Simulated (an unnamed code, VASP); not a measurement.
# TiS2 in two plane-wave programs, part 2 of 2

Wanted: the spread between two codes on one cell, functional and k mesh. The cell is taken from a series of runs on this material, whose earlier steps may have relaxed, scaled, displaced or heated it; both programs get it as it stands.

VASP 6.6.1 and the unnamed code.

So far: Starting point; VASP: zone-centre phonons, LDA, pair 1.

### Step 3. The unnamed code: zone-centre phonons, LDA, pair 1

Level of this step: the unnamed code beside VASP: Kohn-Sham DFT, plane waves, LDA (unnamed code).

The unnamed code runs on its PAW soft_1 files.

The same cell, functional (in two slightly different forms), mesh and smearing now go to the unnamed code, which takes its cutoff from its data sets.

Input file input.yaml:

```yaml
crystal:
  lattice:
    - [3.3200996716, 0.0, 0.0]
    - [-1.6600498358, 2.9615493784, 0.0]
    - [0.0, 0.0, 29.504]
  atoms:
    - { symbol: Ti, position: [0.0, 0.0, 0.3389370933] }
    - { symbol: S, position: [0.3314190242, 0.6628380484, 0.3861781789] }
    - { symbol: S, position: [0.6685809758, 0.3371619516, 0.2916960077] }
  periodic: [true, true, false]
kpoints:
  mp_grid: { grid: [15, 15, 1] }
hamiltonian:
  xc: lda
  pseudopotentials: { kind: paw, paw: { folder: soft_1 }, xc_functional: pbe }
scf:
  occupations: { method: methfessel_paxton, width: 0.2 }
output:
  eigenvalues: true
phonons:
  method: dfpt
```

The run is started by

```sh
> dft run input.yaml --threads 4 --pin off --max-ram 16384MiB --backend cpu --events-out ev --progress --plain --runs-dir out
```

Numbers of over 12 decimals in the logs are rounded to 6 here.

The log of the run:

```text
Warning: crystal.symmetry: narrowed to the stabiliser of the run's FFT grids — unitary ops 4 → 2. A phonons.method: dfpt run fills in the rows of the dynamical matrix that it does not solve by its symmetry operations, which is exact only for operations that map its FFT grids onto themselves: filled in by any other, the frequencies could depend on the order in which like atoms are typed, or, by more than the grids' own error, on where the crystal sits among the grids' points. Excluded: 2 operations. The run can therefore solve more perturbations, solve them on more k-points, or both, and cost more. [rest of the remark cut]
Engine: dft, aarch64-unknown-linux-gnu
Pseudopotentials: kind: paw
Pseudopotential: Ti, paw, valence charge 12, recommended cutoff 420 eV (normal), soft_1/Ti.paw
Pseudopotential: S, paw, valence charge 6, recommended cutoff 420 eV (normal), soft_1/S.paw
Functional definition: SPW92
  exchange = slater_x
  correlation = pw_c
Crystal: 3 atoms, lattice volume = 290.102 Å³
Basis set: ecut = 420 eV, 5711 PW (Γ), exchange–correlation on 48×48×400 points (8 copies of the dense FFT grid, shifted against one another)
Bands: 16, of which v1, the nominal top of the filled ones, is band 12 counted from 1 (11 counted from 0)
Symmetry: 4 space group operations
k-points: 64 of 225 (irreducible under 2 space group operations, time reversal used)
Non-local potential: Ti, projectors of the file, l = 0: 3, l = 1: 2, l = 2: 3, l = 3: 1
Non-local potential: S, projectors of the file, l = 0: 2, l = 1: 2, l = 2: 1
PAW form: soft (Blöchl's): semilocal exchange-correlation on the pseudo side does not see the compensation charge
PAW frozen core: Ti, regenerated for the run's functional, and the local potential with it (the file was generated under x = pbe(κ = 0.804, μ = 0.219515), c = pbe(β = 0.066725))
PAW frozen core: S, regenerated for the run's functional, and the local potential with it (the file was generated under x = pbe(κ = 0.804, μ = 0.219515), c = pbe(β = 0.066725))
PAW one-centre angular grid: Ti, 590 points (default); XC on 64 Gauss nodes
PAW one-centre angular grid: S, 110 points (default); XC on 64 Gauss nodes
Initial density: superposition of atomic densities (neutral atoms: chi_scale 0, normalization atom)
Initial wavefunctions: pseudopotential atomic-orbital guess
Functional: x = slater, c = lda
SCF iter   1: F=—  HF=-4194.245217 eV  |F-HF|=—  |Δ(HF+E_count)|=         —  Δρ=3.02e-2  dr2=3.35e0  ethr=3.10e-3  ⟨swp⟩=15.7  Hψ=10423  notcnv=0
preconditioner: auto → none  [insulator: Δε(μ)=0.686 eV  Ē_g=7.821 eV  σ=0.200 eV  W_gap=1.04  n_scr=16 (ndim 8)  ℏωp=8.7 eV  f_vac=0.764  D(μ)=-0.01/eV (n_scr^D=0)  ε∞_Penn≈2.2]
SCF iter   2: F=—  HF=-4194.236716 eV  |F-HF|=—  |Δ(HF+E_count)|=   8.50e-3  S|Δr|=    0.00e0  Δρ=4.42e-2  dr2=9.98e0  ethr=3.10e-3  ⟨swp⟩=5.1  Hψ=3558  notcnv=0  recentre
preconditioner: auto → LDOS  [metal: Δε(μ)=0.006 eV  Ē_g=6.187 eV  σ=0.200 eV  W_gap=0.03  n_scr=16 (ndim 8)  ℏωp=8.7 eV  f_vac=0.770  D(μ)=2.23/eV (n_scr^D=10)  β→1.0]
SCF iter   3: F=—  HF=-4193.476548 eV  |F-HF|=—  |Δ(HF+E_count)|=   7.60e-1  S|Δr|=    0.00e0  Δρ=1.48e-2  dr2=7.86e-1  ethr=3.10e-3  ⟨swp⟩=4.8  Hψ=3094  notcnv=0
SCF iter   4: F=—  HF=-4193.292126 eV  |F-HF|=—  |Δ(HF+E_count)|=   1.84e-1  S|Δr|=    0.00e0  Δρ=2.20e-3  dr2=1.35e-2  ethr=3.10e-3  ⟨swp⟩=3.2  Hψ=2201  notcnv=0
SCF iter   5: F=—  HF=-4193.290929 eV  |F-HF|=—  |Δ(HF+E_count)|=   1.20e-3  S|Δr|=    0.00e0  Δρ=7.00e-4  dr2=1.12e-3  ethr=5.63e-5  ⟨swp⟩=3.1  Hψ=2241  notcnv=0
SCF iter   6: F=—  HF=-4193.290734 eV  |F-HF|=—  |Δ(HF+E_count)|=   1.95e-4  S|Δr|=    0.00e0  Δρ=1.94e-4  dr2=7.86e-5  ethr=4.67e-6  ⟨swp⟩=3.6  Hψ=2410  notcnv=0
SCF iter   7: F=—  HF=-4193.290750 eV  |F-HF|=—  |Δ(HF+E_count)|=   1.62e-5  S|Δr|=    0.00e0  Δρ=1.54e-5  dr2=2.65e-6  ethr=3.28e-7  ⟨swp⟩=2.7  Hψ=2173  notcnv=0
SCF iter   8: F=—  HF=-4193.290659 eV  |F-HF|=—  |Δ(HF+E_count)|=   9.14e-5  S|Δr|=    0.00e0  Δρ=7.23e-6  dr2=1.86e-7  ethr=1.10e-8  ⟨swp⟩=3.2  Hψ=2033  notcnv=0
SCF iter   9: F=—  HF=-4193.290659 eV  |F-HF|=—  |Δ(HF+E_count)|=   7.79e-8  S|Δr|=    0.00e0  Δρ=7.32e-7  dr2=1.54e-9  ethr=7.74e-10  ⟨swp⟩=2.9  Hψ=1895  notcnv=0
SCF iter  10: F=—  HF=-4193.290659 eV  |F-HF|=—  |Δ(HF+E_count)|=   5.18e-9  S|Δr|=    0.00e0  Δρ=1.87e-7  dr2=9.39e-11  ethr=6.41e-12  ⟨swp⟩=3.9  Hψ=2625  notcnv=0
SCF iter  11: F=-4193.290659 eV  HF=-4193.290659 eV  |F-HF|=1.14e-10  |Δ(HF+E_count)|=  9.19e-10  S|Δr|=    0.00e0  Δρ=4.76e-8  dr2=5.72e-12  ethr=1.00e-12  ⟨swp⟩=14.7  Hψ=8900  notcnv=0
SCF 1 converged in 11 iterations: F = -4193.290659 eV  dr2 = 5.72e-12
  greatest PAW one-centre occupation: 0.998 electrons in one spin orbital (limit 2), on the Ti atom at site 0 (counted from 0), in its partial waves of l = 0
DFPT response loops at Γ: preconditioner auto → none (partly filled bands, converged f_vac=0.773); β = 0.50; Broyden in place of MSR1
SCF converged after 11 iterations
Stability not checked: this state was not tested for a lower state beside it, because cold or Methfessel-Paxton smearing, or corrected tetrahedra, fill the levels in a way that the test cannot read (fill_not_monotonic; see scf.lower_state_search)
Free energy (F): -4193.290659 eV
Harris-Foulkes:  -4193.290659 eV  (|F-HF|=1.14e-10)
Internal energy: -4193.293367 eV  (E = F + TS)
E sigma→0 (E₀):  -4193.291336 eV
Entropy (-TS):   0.002708 eV (0.903 meV/atom)
Fermi energy:    -5.951152 eV
--- Per-component energies (eV) ---
  E_band       = -541.900652
  E_kinetic    = 491.910839
  E_local      = -33596.846984  (includes V_loc(G=0)·N_el)
  E_nonlocal   = 134.763785
  E_hartree    = 16466.456280
  E_xc         = -291.883060
  E_vxc        = -311.356366  (∫ρ·V_xc dr)
  E_paw        = -2146.438130  (= ΣΔE_a)
  E_vpaw       = -193.284320  (= ΣTr[D̂ρ^β])
  E_aug_tail   = -0.000076  (compensation charges beyond the density's cutoff)
  E_ewald      = 14748.111632
  E_core_change = 0.632346  (= ΣΔE_core)
  E_smearing   = 0.002708  (= −TS)
  E_closure    = 0.000000  (closes the sum)
  Σ components = -4193.290659   (vs F -4193.290659, Δ=0.00e0)
--- Band table (eV; the first three rows and the last of 64) ---
  k-point 0: bands = [... 8 lower, -8.7236, -7.3828, -5.9413, -5.7350, -5.6118, -5.4596, -4.8387, -2.1120]
  k-point 1: bands = [... 8 lower, -8.7012, -7.2389, -6.5031, -6.0788, -5.4124, -5.1232, -4.7174, -2.3468]
  k-point 2: bands = [... 8 lower, -8.6422, -7.3905, -6.9894, -6.4909, -5.4067, -4.7423, -4.4691, -2.7720]
  k-point 63: bands = [... 8 lower, -8.9559, -8.8167, -8.6100, -7.6263, -5.0445, -4.4791, -4.0529, -3.0550]
--- Phonons (Γ-DFPT): 9 representative perturbations + reference, on 64 of 225 k-points (Σ response iterations 48) ---
  ASR residual: 4.902e-5 → 0.000e0 eV/Å²; symmetrization residual: 1.128e-5 eV/Å²
  The last average, over the group as it would stand without the narrowing to the FFT grids, took up to 4.882e-6 eV/Å² of the zone centre's force constants
  ASR residual per site (eV/Å²): 2.17e-5 4.90e-5 4.78e-5
  Γ frequencies (cm⁻¹): 0.00 0.00 0.00 165.77 168.72 243.93 247.64 328.71 376.46
  non-analytic LO–TO correction: not included (Born effective charges unavailable; polar crystals: no LO–TO splitting at Γ)
```

Run time: 1.7 min. Hardware: 4 threads of Arm Neoverse V1, shared host; peak memory 1.3 GiB.

### Step 4. Comparison

Known differences besides the potentials themselves: the unnamed code cuts the interaction across the vacuum, VASP repeats the sheet without a dipole correction; the cutoff is 420 eV in the unnamed code and 500 eV in VASP; VASP's log shows a relativistic correction to its local exchange, the unnamed code's none. Total energies have different zeros and are not compared.

The two programs side by side:

```csv
quantity,unnamed code,VASP,difference
optical mode 1 (cm⁻¹),165.8,166.1,-0.20 %
optical mode 2 (cm⁻¹),168.7,169.4,-0.39 %
optical mode 3 (cm⁻¹),243.9,243.6,+0.15 %
optical mode 4 (cm⁻¹),247.6,247.5,+0.06 %
optical mode 5 (cm⁻¹),328.7,328.2,+0.14 %
optical mode 6 (cm⁻¹),376.5,376.3,+0.04 %
```

Modes are paired by rising frequency, not by their patterns, so a pair may set unlike modes beside each other; they are those without the splitting of longitudinal modes. Where the cell holds vacuum, a pressure given here is an average over it and none of the material.

### Step 5. VASP: zone-centre phonons, LDA, pair 2

Second derivatives magnify differences that forces hide, and they need a tight electronic threshold.

Input file INCAR:

```
SYSTEM = TiS2
PREC = Accurate
ENCUT = 500
EDIFF = 1E-08
NELM = 120
ISMEAR = 1
SIGMA = 0.2
LREAL = .FALSE.
ALGO = Normal
GGA = PW92
NBANDS = 18
LASPH = .TRUE.
LORBIT = 11
LWAVE = .FALSE.
LCHARG = .FALSE.
ISIF = 2
IBRION = 8
GGA_COMPAT = .FALSE.
NELMDL = -8
KPAR = 2
```

Input file POSCAR:

```
TiS2
1.0
    3.3865016650      0.0000000000      0.0000000000
   -1.6932508325      2.9327964718      0.0000000000
    0.0000000000      0.0000000000     29.5040000000
Ti S
1 2
Direct
    0.0000000000      0.0000000000      0.3389370933
    0.3333333333      0.6666666667      0.3859256571
    0.6666666667      0.3333333333      0.2919485295
```

Input file KPOINTS:

```
Automatic mesh
0
Gamma
15 15 1
0 0 0
```

The projector-augmented-wave data sets are Ti_sv and S (LDA family, release 64).

The run is started by

```sh
> mpirun -np 2 vasp_std
```

The log of the run:

```text
[banner, memory and clock lines left out]
running    2 mpi-ranks, on    1 nodes
[...]
[... a notice as in an earlier step ...]

 LDA part: xc-table for (Slater(with rela. corr.)+PW92), standard interpolation
 POSCAR, INCAR and KPOINTS ok, starting setup
[...]
entering main loop
       N       E                     dE             d eps       ncg     rms          rms(c)
DAV:   1     0.177395015019E+03    0.17740E+03   -0.10524E+04  1188   0.981E+02
DAV:   2     0.207324360513E+01   -0.17532E+03   -0.17162E+03  1290   0.246E+02
DAV:   3    -0.242364385609E+02   -0.26310E+02   -0.26217E+02  1654   0.885E+01
DAV:   4    -0.253910748573E+02   -0.11546E+01   -0.11524E+01  1358   0.181E+01
[...]
DAV:  30    -0.218083970751E+02   -0.49724E-07   -0.51729E-10   774   0.200E-04    0.105E-04
DAV:  31    -0.218083970909E+02   -0.15769E-07    0.56601E-11   632   0.942E-05    0.552E-05
DAV:  32    -0.218083970983E+02   -0.74206E-08    0.22292E-11   636   0.111E-04
   1 F= -.21808397E+02 E0= -.21809395E+02  d E =0.299360E-02
[...]
RMM:  15    -0.984854180392E-01   -0.45510E-07   -0.30475E-07 10876   0.123E-04    0.282E-06
RMM:  16    -0.984854293153E-01   -0.11276E-07    0.91476E-08 11120   0.875E-05    0.115E-06
RMM:  17    -0.984854382343E-01   -0.89190E-08   -0.81839E-08 10803   0.676E-05    0.934E-07
 first order change of Fermi-energy   0.35739E-03
 force on displaced ion       2 direction 1 :  -4.219   0.001   0.002
 Linear response progress:
  Degree of freedom:   4/  4
       N       E                     dE             d eps       ncg     rms          rms(c)
RMM:   1    -0.167140877836E+00   -0.16714E+00   -0.16963E-01  2381   0.205E+00
RMM:   2    -0.148370335418E+00    0.18771E-01   -0.12517E-02  1967   0.626E-01    0.178E-01
RMM:   3    -0.148722757974E+00   -0.35242E-03   -0.13783E-03  1843   0.266E-01    0.133E-01
RMM:   4    -0.148786589643E+00   -0.63832E-04   -0.67855E-04  1943   0.204E-01    0.689E-02
[...]
RMM:  15    -0.148886944256E+00    0.47084E-06   -0.35082E-07  2346   0.297E-04    0.741E-05
RMM:  16    -0.148886806935E+00    0.13732E-06   -0.18018E-07  2414   0.213E-04    0.104E-05
RMM:  17    -0.148886802315E+00    0.46196E-08   -0.65982E-08  2462   0.142E-04    0.342E-05
 first order change of Fermi-energy  -0.72311E+00
 force on displaced ion       2 direction 3 :   0.000  -0.000  -9.784
 Linear response finished
```

Hardware: 2 MPI ranks of Intel Xeon Platinum 8488C (Sapphire Rapids), shared host.

From OUTCAR (step 5):

```text
  Total       -1.1747979     -1.1747979     -0.0112702      0.0000000      0.0000000      0.0000000
  in kB       -6.4233211     -6.4233211     -0.0616212      0.0000000      0.0000000      0.0000000
  external PRESSURE =      -4.3027544 kB  Pullay stress =       0.0000000 kB

 POSITION                                       TOTAL-FORCE (eV/Angst)
 -----------------------------------------------------------------------------------
      0.00000      0.00000     10.00000         0.000000     -0.000000      0.000000
     -0.00000      1.95520     11.38635         0.000000     -0.000000      0.005406
      1.69325      0.97760      8.61365        -0.000000      0.000000     -0.005406
 -----------------------------------------------------------------------------------
    total drift:                               -0.000000     -0.000000      0.000033

[... 2 further parts left out ...]
```

### Step 6. The unnamed code: zone-centre phonons, LDA, pair 2

The same cell, functional (in two slightly different forms), mesh and smearing now go to the unnamed code, which takes its cutoff from its data sets.

The cell is taken from a series of runs on this material, whose earlier steps may have relaxed, scaled, displaced or heated it; both programs get it as it stands.

input.yaml, the sections that differ from step 3:

```yaml
crystal:
  lattice:
    - [3.386501665, 0.0, 0.0]
    - [-1.6932508325, 2.9327964718, 0.0]
    - [0.0, 0.0, 29.504]
  atoms:
    - { symbol: Ti, position: [0.0, 0.0, 0.3389370933] }
    - { symbol: S, position: [0.3333333333, 0.6666666667, 0.3859256571] }
    - { symbol: S, position: [0.6666666667, 0.3333333333, 0.2919485295] }
  periodic: [true, true, false]
# kpoints, hamiltonian, scf, output, phonons: as in step 3
```

The run is started by

```sh
> dft run input.yaml --threads 4 --pin off --max-ram 16384MiB --backend cpu --events-out ev --progress --plain --runs-dir out
```

The log of the run:

```text
[...]
Crystal: 3 atoms, lattice volume = 293.031 Å³
Basis set: ecut = 420 eV, 5763 PW (Γ), exchange–correlation on 48×48×400 points (8 copies of the dense FFT grid, shifted against one another)
Bands: 16, of which v1, the nominal top of the filled ones, is band 12 counted from 1 (11 counted from 0)
Symmetry: 12 space group operations
[...]
k-point 2: bands = [... 8 lower, -8.7899, -7.3257, -6.9416, -6.6668, -5.3772, -4.8433, -4.5004, -2.7609]
  k-point 63: bands = [... 8 lower, -8.9998, -8.8512, -8.5742, -7.5924, -5.0524, -4.4721, -4.2423, -3.0392]
[...]
ASR residual: 2.924e-5 → 0.000e0 eV/Å²; symmetrization residual: 2.673e-5 eV/Å²
[...]
ASR residual per site (eV/Å²): 1.47e-5 2.85e-5 2.92e-5
  Γ frequencies (cm⁻¹): 0.00 0.00 0.00 161.47 161.47 245.74 245.74 326.95 371.77
[...]
[key lines of the parts left out:]
SCF converged after 12 iterations
Free energy (F): -4193.289156 eV
Fermi energy:    -5.949403 eV
```

Elapsed: 70 s, on 4 threads of Arm Neoverse V1, shared host; peak memory 1.3 GiB.

### Step 7. Differences

The two programs side by side:

```csv
quantity,unnamed code,VASP,difference
optical mode 1 to 2 (cm⁻¹),161.5,161.8,-0.19 %
optical mode 3 to 4 (cm⁻¹),245.7,245.7,+0.00 %
optical mode 5 (cm⁻¹),326.9,326.7,+0.08 %
optical mode 6 (cm⁻¹),371.8,371.8,+0.00 %
```

Modes are paired by rising frequency, not by their patterns, so a pair may set unlike modes beside each other; they are those without the splitting of longitudinal modes. Where the cell holds vacuum, a pressure given here is an average over it and none of the material.

### Step 8. Results

```json
{"r.m.s. difference of the optical zone-centre modes, each program's sorted by frequency (zone-centre phonons, LDA, pair 1)": "0.40 cm⁻¹", "r.m.s. difference of the optical zone-centre modes, each program's sorted by frequency (zone-centre phonons, LDA, pair 2)": "0.21 cm⁻¹"}
```

The r.m.s. difference of the optical zone-centre modes, each program's sorted by frequency is 0.40 cm⁻¹ (zone-centre phonons, LDA, pair 1). Such differences can come from data sets, numerical settings and the points named under the comparisons, not from the functional's error against experiment.

[Lines on the potential files, build, host, timing and source positions are cut from VASP's logs without a mark.]

[Logs are printed without paths, hosts, clocks, repeated set-up lines and the standing remarks that a program may print on its own settings, such as how far it seeks lower states.]

[Hosts, paths, dates, database ids (printed as entryN), source tags and the programs' standing remarks are cut or masked in the printed files.]

[VASP runs that did not converge can be left out without a line of their own.]
